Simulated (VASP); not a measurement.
Input:

```
CELL_PARAMETERS angstrom
      1.80096    -3.16632     0.00000
      1.80096     3.16632     0.00000
      0.00000     0.00000     5.79471
ATOMIC_POSITIONS crystal
  Zr 0.00000 0.00000 0.00000
  S  0.33333 0.66667 0.25000
  S  0.68374 0.35040 0.75000
```

Level of theory: PBE GGA, VASP's PBE PAW potentials (set 64) (plane waves; VASP). Numerical set-up: 400 eV cut-off, 6×6×4 Γ-centred mesh, Gaussian smearing of 0.050 eV, potentials Zr_sv S.

Estimate the energy per atom (σ→0), pressure, largest force.

```json
{
 "energy per atom (σ→0)": "-7117 meV/atom",
 "pressure": "3.81 GPa",
 "largest_force": "0.380 eV/Å"
}
```

The compound is ZrS2 in the 1T layered structure. The cell was not relaxed at this level, atoms are displaced from their ideal sites.
